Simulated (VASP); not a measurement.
# Na3TeF (Pm-3m) in VASP: notebook

Runs on Na3TeF. Level: PBE. Tasks: single point.

Everything below comes from runs of VASP 6.6.1. Logs are shortened: lines on timing, memory, paths and dates and some standing lists are left out, and cuts for length are marked.

### Step 1. The cell of the first run

The structure is cubic, space group Pm-3m (No. 221). The conventional cell has a = 4.708 Å, b = 4.708 Å, c = 4.708 Å, α = 90.00°, β = 90.00°, γ = 90.00°. Within 4.4 Å of Te (site symmetry m-3m) lie 12 Na at 3.33 Å and 8 F at 4.08 Å. F (site symmetry m-3m) has 6 Na at 2.35 Å within 3.1 Å. Na (site symmetry 4/mmm) has 2 F at 2.35 Å within 3.1 Å.

### Step 2. Single point, PBE

INCAR

```
PREC = Accurate ; ENCUT = 600
EDIFF = 1E-6 ; ISMEAR = 0
SIGMA = 0.05 ; LREAL = F
LASPH = T ; NELM = 120
ALGO = Normal ; ISIF = 2
LWAVE = F ; LCHARG = F
GGA = PE ; NBANDS = 25
GGA_COMPAT = F
```

KPOINTS

```
regular mesh
0
Gamma
  4 4 4
```

POSCAR

```
Na3TeF
1.0
    4.7084539018      0.0000000000      0.0000000000
    0.0000000000      4.7084539018      0.0000000000
    0.0000000000      0.0000000000      4.7084539018
Te F Na
1 1 3
Direct
    0.0000000000      0.0000000000      0.0000000000
    0.5000000000      0.5000000000      0.5000000000
    0.5000000000      0.5000000000      0.0000000000
    0.5000000000      0.0000000000      0.5000000000
    0.0000000000      0.5000000000      0.5000000000
```

Potentials or basis: VASP PAW PBE potentials, release 64 (Te, F, Na_pv).

On the command line:

```sh
> cat potpaw_PBE.64/Te/POTCAR potpaw_PBE.64/F/POTCAR potpaw_PBE.64/Na_pv/POTCAR > POTCAR
> mpirun -np 1 vasp_std > vasp.out
```

OUTCAR:

```text
PREC = Accurate
   ENCUT = 600
   EDIFF = 1E-6
   ISMEAR = 0
   LREAL = F
   LASPH = T
   NELM = 120
   ISIF = 2
   GGA = PE

 ion  position               nearest neighbor table
   1  0.000  0.000  0.000-
   2  0.500  0.500  0.500-
   3  0.500  0.500  0.000-
   4  0.500  0.000  0.500-
   5  0.000  0.500  0.500-

  LATTYP: Found a simple cubic cell.
 ALAT       =     4.7084539018

  Lattice vectors:

 A1 = (   4.7084539018,   0.0000000000,   0.0000000000)
 A2 = (   0.0000000000,   4.7084539018,   0.0000000000)
 A3 = (   0.0000000000,   0.0000000000,   4.7084539018)

Analysis of symmetry for initial positions (statically):
=====================================================================
 Subroutine PRICEL returns:
 Original cell was already a primitive cell.

 Routine SETGRP: Setting up the symmetry group for a
 simple cubic supercell.

 Subroutine GETGRP returns: Found 48 space group operations
 (whereof 48 operations were pure point group operations)
 out of a pool of 48 trial point group operations.

The static configuration has the point symmetry O_h .

Analysis of symmetry for dynamics (positions and initial velocities):
=====================================================================
 Subroutine PRICEL returns:
 Original cell was already a primitive cell.

 Routine SETGRP: Setting up the symmetry group for a
 simple cubic supercell.

 Subroutine GETGRP returns: Found 48 space group operations
 (whereof 48 operations were pure point group operations)
 out of a pool of 48 trial point group operations.

The dynamic configuration has the point symmetry O_h .

 Subroutine INISYM returns: Found 48 space group operations
 (whereof 48 operations are pure point group operations),
 and found     1 'primitive' translations

----------------------------------------------------------------------------------------

                                     Primitive cell

  volume of cell :     104.3842

[... 72 lines left out ...]
   ICHARG =      2    charge: 1-file 2-atom 10-const
   ISPIN  =      1    spin polarized calculation?
   LNONCOLLINEAR =      F non collinear calculations
   LSORBIT =      F    spin-orbit coupling
   LASPH  =      T    aspherical Exc in radial PAW
   ENCUT  =  600.0 eV  44.10 Ry    6.64 a.u.   9.40  9.40  9.40*2*pi/ulx,y,z
   NELM   =    120;   NELMIN=  2; NELMDL= -5     # of ELM steps
   EDIFF  = 0.1E-05   stopping-criterion for ELM
   LREAL  =      F    real-space projection
   EDIFFG = 0.1E-04   stopping-criterion for IOM
   NSW    =      0    number of steps for IOM
   IBRION =     -1    ionic relax: 0-MD 1-quasi-New 2-CG
   NFREE  =      0    steps in history (QN), initial steepest desc. (CG)
   ISIF   =      2    stress and relaxation
   ISYM   =      2    0-nonsym 1-usesym 2-fastsym
   POTIM  = 0.5000    time-step for ionic-motion
   TEBEG  =    0.0;   TEEND  =   0.0 temperature during run
   PSTRESS=    0.0 pullay stress
   NELECT =      34.0000    total number of electrons
   NUPDOWN=      -1.0000    fix difference up-down
   EMIN   =  10.00;   EMAX   =-10.00  energy-range for DOS
   EFERMI =   0.00;   METHOD = LEGACY
   ISMEAR =     0;   SIGMA  =   0.05  broadening in eV -4-tet -1-fermi 0-gaus
   EFERMI_NEDOS =   21; number of points for ismear=-14 and -15
   IALGO  =     38    algorithm
   IMIX   =      4    mixing-type and parameters
     AMIX     =   0.40;   BMIX     =  1.00
     AMIX_MAG =   1.60;   BMIX_MAG =  1.00
  volume/ion in A,a.u.               =      20.88       140.88
  Fermi-wavevector in a.u.,A,eV,Ry     =   1.126392  2.128572 17.262507  1.268758
  Thomas-Fermi vector in A             =   2.263073
   LORBIT       =      0    0 simple, 1 ext, 2 COOP (PROOUT), +10 PAW based schemes
   GGA     = PE    functional components
   LHFCALC =     F    Hartree Fock is set to
   AEXX    =    0.0000 exact exchange contribution
   IVDW    =     0    specifies the selected vdW correction
   LEPSILON=     F    determine dielectric tensor
   LRPA    =     F    only Hartree local field effects (RPA)
 non-spin polarized calculation
 Gauss-broadening in eV      SIGMA  =   0.05
  energy-cutoff  :      600.00
  volume of cell :      104.38
 maximum number of plane-waves:      3514
 NGX is ok and might be reduce to    40
   NGX = 19   NGY = 19   NGZ = 19

 number of electron      33.9999999 magnetization

 Free energy of the ion-electron system (eV)
  ---------------------------------------------------
  ext. energy  EPLUGINS =         0.00000000
  ---------------------------------------------------
  free energy    TOTEN  =       -17.09649996 eV

  energy without entropy =      -17.09649996  energy(sigma->0) =      -17.09649996

 E-fermi :   2.3266     XC(G=0):  -8.5103

 val. band max:        2.0678081993   @ k =   0.5000   0.5000   0.0000
 cond. band min:       4.2207398948   @ k =   0.0000   0.0000   0.0000
 fundamental gap:      2.1529316955
 Fermi energy:         2.3265596206

 k-point     1 :       0.0000    0.0000    0.0000
  band No.  band energies     occupation
      1     -21.1779      2.00000
      2     -21.1779      2.00000
      3     -21.1779      2.00000
      4     -21.1375      2.00000
      5     -21.1375      2.00000
      6     -21.1375      2.00000
[... 269 lines left out ...]
     24      11.3708      0.00000
     25      13.6096      0.00000

------------------------ aborting loop because EDIFF is reached ----------------------------------------

  FORCE on cell =-STRESS in cart. coord.  units (eV):
  Direction    XX          YY          ZZ          XY          YZ          ZX
  --------------------------------------------------------------------------------------
  -------------------------------------------------------------------------------------
  Total        0.2883514      0.2883514      0.2883514     -0.0000000     -0.0000000      0.0000000
  in kB        4.4258605      4.4258605      4.4258605     -0.0000000     -0.0000000      0.0000000
  external PRESSURE =       4.4258605 kB  Pullay stress =       0.0000000 kB

 VOLUME and BASIS-vectors are now :
 -----------------------------------------------------------------------------
  energy-cutoff  :      600.00
  volume of cell :      104.38
      direct lattice vectors                 reciprocal lattice vectors
     4.708453902  0.000000000  0.000000000     0.212383942  0.000000000  0.000000000
     0.000000000  4.708453902  0.000000000     0.000000000  0.212383942  0.000000000
     0.000000000  0.000000000  4.708453902     0.000000000  0.000000000  0.212383942

 POSITION                                       TOTAL-FORCE (eV/Angst)
 -----------------------------------------------------------------------------------
      0.00000      0.00000      0.00000         0.000000      0.000000      0.000000
      2.35423      2.35423      2.35423         0.000000      0.000000      0.000000
      2.35423      2.35423      0.00000         0.000000      0.000000      0.000000
      2.35423      0.00000      2.35423         0.000000      0.000000      0.000000
      0.00000      2.35423      2.35423         0.000000      0.000000      0.000000
 -----------------------------------------------------------------------------------
    total drift:                               -0.000000      0.000000     -0.000000

  FREE ENERGIE OF THE ION-ELECTRON SYSTEM (eV)
  ---------------------------------------------------
  free  energy   TOTEN  =       -17.0964999564 eV

  energy  without entropy=      -17.0964999564  energy(sigma->0) =      -17.09649996
```

OSZICAR:

```text
N       E                     dE             d eps       ncg     rms          rms(c)
DAV:   1     0.346609198944E+03    0.34661E+03   -0.18555E+04   500   0.162E+03
DAV:   2     0.180688119952E+02   -0.32854E+03   -0.31269E+03   516   0.427E+02
DAV:   3    -0.173163248171E+02   -0.35385E+02   -0.35047E+02   662   0.142E+02
DAV:   4    -0.183859856906E+02   -0.10697E+01   -0.10685E+01   542   0.253E+01
DAV:   5    -0.184155132087E+02   -0.29528E-01   -0.29524E-01   658   0.421E+00    0.623E+00
DAV:   6    -0.171806459738E+02    0.12349E+01   -0.40255E+00   724   0.110E+01    0.256E+00
DAV:   7    -0.171196996999E+02    0.60946E-01   -0.11694E-01   610   0.242E+00    0.164E+00
DAV:   8    -0.170950829833E+02    0.24617E-01   -0.61710E-02   746   0.283E+00    0.271E-01
DAV:   9    -0.170962205497E+02   -0.11376E-02   -0.69393E-03   652   0.626E-01    0.121E-01
DAV:  10    -0.170964594394E+02   -0.23889E-03   -0.73324E-04   647   0.189E-01    0.426E-02
DAV:  11    -0.170965042872E+02   -0.44848E-04   -0.64404E-05   617   0.691E-02    0.292E-02
DAV:  12    -0.170965001611E+02    0.41261E-05   -0.24595E-05   614   0.371E-02    0.994E-03
DAV:  13    -0.170964999564E+02    0.20467E-06   -0.11946E-06   447   0.105E-02
   1 F= -.17096500E+02 E0= -.17096500E+02  d E =-.309408E-14
```

Run time: 29 s. Hardware: 1 thread of Intel Xeon (Emerald Rapids), shared host; peak memory 0.25 GiB.

What came out:

- Free energy: -17.0965 eV
- Pressure: 0.4 GPa
- Band gap on the k mesh: 2.15 eV (least direct gap 2.41 eV)

Caveat: spin-orbit coupling is left out, which moves the levels of the heavy elements.

### Step 3. Single point, PBE

This run uses another cell than the first one, of 20.76 Å³/atom.

INCAR

```
ALGO = Normal
EDIFF = 1E-6
ENCUT = 600
GGA = PE
GGA_COMPAT = False
ISIF = 2
ISMEAR = 0
LASPH = True
LCHARG = True
LELF = True
LREAL = False
LVHAR = True
LWAVE = False
NBANDS = 25
NELM = 120
PREC = Accurate
SIGMA = 0.05
```

KPOINTS

```
k-points
0
Gamma
  4 4 4
```

Changes to POSCAR since step 2:

```diff
@@ -2,5 +2,5 @@
 1.0
-    4.7084539018      0.0000000000      0.0000000000
-    0.0000000000      4.7084539018      0.0000000000
-    0.0000000000      0.0000000000      4.7084539018
+    4.7000000000      0.0000000000      0.0000000000
+    0.0000000000      4.7000000000      0.0000000000
+    0.0000000000      0.0000000000      4.7000000000
 Te F Na
```

Potentials or basis: VASP PAW PBE potentials, release 64 (Te, F, Na_pv).

On the command line:

```sh
> cat potpaw_PBE.64/Te/POTCAR potpaw_PBE.64/F/POTCAR potpaw_PBE.64/Na_pv/POTCAR > POTCAR
> mpirun -np 1 vasp_std > vasp.out
```

OUTCAR:

```text
EDIFF = 1E-6
   ENCUT = 600
   GGA = PE
   ISIF = 2
   ISMEAR = 0
   LASPH = True
   LREAL = False
   NELM = 120
   PREC = Accurate

 ion  position               nearest neighbor table
   1  0.000  0.000  0.000-
   2  0.500  0.500  0.500-
   3  0.500  0.500  0.000-
   4  0.500  0.000  0.500-
   5  0.000  0.500  0.500-

  LATTYP: Found a simple cubic cell.
[... 462 lines left out ...]

  FORCE on cell =-STRESS in cart. coord.  units (eV):
  Direction    XX          YY          ZZ          XY          YZ          ZX
  --------------------------------------------------------------------------------------
  -------------------------------------------------------------------------------------
  Total        0.3985069      0.3985069      0.3985069     -0.0000000      0.0000000     -0.0000000
  in kB        6.1496855      6.1496855      6.1496855     -0.0000000      0.0000000     -0.0000000
  external PRESSURE =       6.1496855 kB  Pullay stress =       0.0000000 kB

 VOLUME and BASIS-vectors are now :
 -----------------------------------------------------------------------------
  energy-cutoff  :      600.00
  volume of cell :      103.82
      direct lattice vectors                 reciprocal lattice vectors
     4.700000000  0.000000000  0.000000000     0.212765957  0.000000000  0.000000000
     0.000000000  4.700000000  0.000000000     0.000000000  0.212765957  0.000000000
     0.000000000  0.000000000  4.700000000     0.000000000  0.000000000  0.212765957

 POSITION                                       TOTAL-FORCE (eV/Angst)
 -----------------------------------------------------------------------------------
      0.00000      0.00000      0.00000         0.000000      0.000000      0.000000
      2.35000      2.35000      2.35000         0.000000      0.000000      0.000000
      2.35000      2.35000      0.00000         0.000000      0.000000      0.000000
      2.35000      0.00000      2.35000         0.000000      0.000000      0.000000
      0.00000      2.35000      2.35000         0.000000      0.000000      0.000000
 -----------------------------------------------------------------------------------
    total drift:                               -0.000000      0.000000     -0.000000

  FREE ENERGIE OF THE ION-ELECTRON SYSTEM (eV)
  ---------------------------------------------------
  free  energy   TOTEN  =       -17.0942675206 eV

  energy  without entropy=      -17.0942675206  energy(sigma->0) =      -17.09426752
```

OSZICAR:

```text
N       E                     dE             d eps       ncg     rms          rms(c)
DAV:   1     0.351867207403E+03    0.35187E+03   -0.18476E+04   500   0.163E+03
DAV:   2     0.192267647688E+02   -0.33264E+03   -0.31615E+03   500   0.441E+02
DAV:   3    -0.172797703577E+02   -0.36507E+02   -0.36136E+02   646   0.146E+02
DAV:   4    -0.183822760912E+02   -0.11025E+01   -0.11011E+01   565   0.257E+01
DAV:   5    -0.184116499499E+02   -0.29374E-01   -0.29370E-01   636   0.428E+00    0.624E+00
DAV:   6    -0.171785475058E+02    0.12331E+01   -0.40386E+00   725   0.110E+01    0.257E+00
DAV:   7    -0.171175169112E+02    0.61031E-01   -0.11293E-01   601   0.241E+00    0.164E+00
DAV:   8    -0.170928496224E+02    0.24667E-01   -0.61345E-02   723   0.286E+00    0.276E-01
DAV:   9    -0.170939966996E+02   -0.11471E-02   -0.68409E-03   650   0.609E-01    0.119E-01
DAV:  10    -0.170942364394E+02   -0.23974E-03   -0.66030E-04   625   0.184E-01    0.424E-02
DAV:  11    -0.170942708337E+02   -0.34394E-04   -0.50533E-05   635   0.623E-02    0.288E-02
DAV:  12    -0.170942677609E+02    0.30728E-05   -0.17752E-05   604   0.307E-02    0.101E-02
DAV:  13    -0.170942675206E+02    0.24031E-06   -0.88037E-07   384   0.838E-03
   1 F= -.17094268E+02 E0= -.17094268E+02  d E =-.386114E-17
```

stdout:

```text
POSCAR found type information on POSCAR TeF Na
 POSCAR found :  3 types and       5 ions
 scaLAPACK will be used
 LDA part: xc-table for (Slater+PW92), standard interpolation
 POSCAR, INCAR and KPOINTS ok, starting setup
 FFT: planning ... GRIDC
 FFT: planning ... GRID_SOFT
 FFT: planning ... GRID
 WAVECAR not read
 entering main loop
```

It took 22 s on 1 thread of Intel Xeon 8481C, shared host; peak memory 0.26 GiB.

What came out:

```
Free energy            : -17.0943 eV
Pressure               : 0.6 GPa
Band gap on the k mesh : 2.18 eV (least direct gap 2.44 eV)
```

Caveat: spin-orbit coupling is left out, which moves the levels of the heavy elements.

(Part 1 of 2 ends here.)
